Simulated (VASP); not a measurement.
# Re₈C: nudged elastic band

Re₈C, defect, 9 atoms in the cell. PBE, nudged elastic band; PAW potentials Re, C (PBE set).

Path: an interstitial C atom hops to the next site of its kind; Moving images: 1.

## Input

INCAR.step1:
```
ALGO = Normal
EDIFF = 1E-6
EDIFFG = -0.02
ENCUT = 400
IBRION = 2
ISIF = 2
ISMEAR = 1
KPAR = 8
LASPH = T
LCHARG = F
LREAL = F
LWAVE = F
NELM = 100
NSW = 100
POTIM = 0.5
PREC = Normal
SIGMA = 0.1
```

INCAR.step3:
```
ALGO = Normal
EDIFF = 1E-6
EDIFFG = -0.05
ENCUT = 400
IBRION = 1
IMAGES = 1
ISMEAR = 1
KPAR = 8
LASPH = T
LCHARG = F
LREAL = F
LWAVE = F
NELM = 100
NSW = 200
POTIM = 0.3
PREC = Normal
SIGMA = 0.1
SPRING = -5
```

KPOINTS:
```
k-points
0
Gamma
  7 7 7
```

00/POSCAR:
```
Re8C
1.0
   -4.1412000000      2.3909229348      4.4582000000
    4.1412000000     -2.3909229348      4.4582000000
    1.3804000000      2.3909229348     -4.4582000000
Re C
8 1
Direct
    0.5235521858      0.6971710333      0.4812116007
    0.0423405851      0.2159594326      0.5187883993
    0.0538742777      0.6995055479      0.0000000000
    0.5373716336      0.2041531054      0.0000000000
    0.4764478142      0.3028289666      0.5187883993
    0.9576594150      0.7840405674      0.4812116007
    0.9461257223      0.3004944520      0.0000000000
    0.4626283665      0.7958468945      0.0000000000
    0.0000000000      0.0000000000      0.0000000000
```

01/POSCAR:
```
Re8C
1.0
   -4.1412000000      2.3909229348      4.4582000000
    4.1412000000     -2.3909229348      4.4582000000
    1.3804000000      2.3909229348     -4.4582000000
Re C
8 1
Direct
    0.5138682805      0.7022422285      0.4371606319
    0.0767520297      0.2651882231      0.5629902539
    0.0802320657      0.6997370314      0.0000123324
    0.5572124935      0.2233227385      0.0006003980
    0.4690183981      0.2967726290      0.4927942466
    0.9762226140      0.8039750889      0.5072023125
    0.9643872279      0.3072824156      0.0000098186
    0.4712086116      0.8145977851     -0.0000095209
   -0.1089012588     -0.1131176783     -0.0007595490
```

02/POSCAR:
```
Re8C
1.0
   -4.1412000000      2.3909229348      4.4582000000
    4.1412000000     -2.3909229348      4.4582000000
    1.3804000000      2.3909229348     -4.4582000000
Re C
8 1
Direct
    0.5618193657      0.7354372727      0.4812121769
    0.0806071889      0.2542250959      0.5187878231
    0.0782721468      0.7239020612      0.0000000000
    0.5736248709      0.2404073542      0.0000000000
    0.4749483667      0.3013304596      0.4812121769
    0.9937361899      0.8201182827      0.5187878231
    0.9819306847      0.3151482013      0.0000000000
    0.4772834088      0.8316534943      0.0000000000
   -0.2222222222     -0.2222222222      0.0000000000
```

POSCAR.step1:
```
Re8C
1.0
   -4.1412000000      2.3909229348      4.4582000000
    4.1412000000     -2.3909229348      4.4582000000
    1.3804000000      2.3909229348     -4.4582000000
Re C
8 1
Direct
    0.5416666666      0.7083333333      0.5000000000
    0.0416666667      0.2083333334      0.5000000000
    0.0416666667      0.7083333333      0.0000000000
    0.5416666667      0.2083333333      0.0000000000
    0.4583333334      0.2916666666      0.5000000000
    0.9583333334      0.7916666666      0.5000000000
    0.9583333333      0.2916666666      0.0000000000
    0.4583333334      0.7916666666      0.0000000000
    0.0000000000      0.0000000000      0.0000000000
```

POSCAR.step2:
```
Re8C
1.0
   -4.1412000000      2.3909229348      4.4582000000
    4.1412000000     -2.3909229348      4.4582000000
    1.3804000000      2.3909229348     -4.4582000000
Re C
8 1
Direct
    0.5416666666      0.7083333333      0.5000000000
    0.0416666667      0.2083333334      0.5000000000
    0.0416666667      0.7083333333      0.0000000000
    0.5416666667      0.2083333333      0.0000000000
    0.4583333334      0.2916666666      0.5000000000
    0.9583333334      0.7916666666      0.5000000000
    0.9583333333      0.2916666666      0.0000000000
    0.4583333334      0.7916666666      0.0000000000
   -0.2500000000     -0.2500000000      0.0000000000
```

Commands (each step's output is kept before the next begins):
```
cat potpaw_PBE.64/Re/POTCAR potpaw_PBE.64/C/POTCAR > POTCAR
cp INCAR.step1 INCAR
cp POSCAR.step1 POSCAR
mpirun -np 8 vasp_std > vasp.out
cp POSCAR.step2 POSCAR
mpirun -np 8 vasp_std > vasp.out
# 00 and 02 hold the relaxed ends, the second shifted as a whole so that the mean position stays; the images between are interpolated (pair-distance (IDPP))
cp INCAR.step3 INCAR
mpirun -np 8 vasp_std > vasp.out
```

## Result

- Barrier (eV): 4.895
- Barrier of the reverse step (eV): 4.895
- Energy of the second end over the first (eV): 0.000
- Top of the path (share of its length): 0.50
- Length of the path (Å): 2.24
- Steps of the band: 15
- Ionic steps, all stages: 39
- Electronic steps, all stages: 364

Energy along the relaxed band:

| Image | Distance along the path (Å) | Energy above the first end (eV) | Slope along the path (eV/Å) | Largest force across the path (eV/Å) |
|---|---|---|---|---|
| 0 | 0.000 | 0.000 | relaxed end |  |
| 1 | 1.118 | 4.895 | -0.001 | 0.046 |
| 2 | 2.236 | 0.000 | relaxed end |  |

The two ends have the same energy within 0.01 eV.

Limits: the cell holds 9 atoms, so the vacancy or interstitial meets its own images and the barrier isn't that of a lone defect; a single image in the middle can't show two humps with a dip between them, and says nothing of the springs.

VASP 6.6.1 took 968 s on 8 cores (Intel Xeon Platinum 8559C (Emerald Rapids)), a shared host.
